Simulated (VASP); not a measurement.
BaHfO3 (cubic perovskite) is relaxed at rising pressure, each step from the one before. Symmetry mostly holds the structure type, and other phases were not tried. The k-mesh is the same at every pressure.

Here is the system:

```yaml
crystal:
  lattice:
    - [4.15490, 0.00000, 0.00000]
    - [0.00000, 4.15490, 0.00000]
    - [0.00000, 0.00000, 4.15490]
  atoms:
    - { symbol: Ba, position: [0.00000, 0.00000, 0.00000] }
    - { symbol: Hf, position: [0.50000, 0.50000, 0.50000] }
    - { symbol: O, position: [0.50000, 0.00000, 0.50000] }
    - { symbol: O, position: [0.00000, 0.50000, 0.50000] }
    - { symbol: O, position: [0.50000, 0.50000, 0.00000] }
```

Method: PBEsol GGA, VASP's PBE PAW potentials (set 64) (plane waves; VASP). Settings: 620 eV cut-off, 6×6×6 Γ-centred mesh, Gaussian smearing of 0.050 eV, potentials Ba_sv Hf_pv O.

Unless said otherwise, spin-orbit coupling is left out, though it shifts the bands of the heavy elements here.

| P (GPa) | V (Å³/atom) | H − H(0) (eV/atom) | space group | gap on the mesh (eV) | k-mesh |
|---|---|---|---|---|---|
| 0 | 14.35 | 0.000 | Pm-3m | 3.50 | 6×6×6 |
| 5 | ? | ? | Pm-3m | 3.55 | 6×6×6 |
| 10 | 13.62 | 0.872 | Pm-3m | 3.59 | 6×6×6 |
| 20 | 13.05 | 1.705 | Pm-3m | 3.65 | 6×6×6 |
| 30 | ? | ? | Pm-3m | 3.69 | 6×6×6 |
| 45 | 12.03 | 3.659 | Pm-3m | 3.63 | 6×6×6 |

### Question
What belongs in the gaps?

### Answer

- 5, V (Å³/atom): 13.95
- 5, H − H(0) (eV/atom): 0.442
- 30, V (Å³/atom): 12.59
- 30, H − H(0) (eV/atom): 2.506

Pressures at which the relaxation failed are left out.

The compound is BaHfO3 in the cubic perovskite structure.
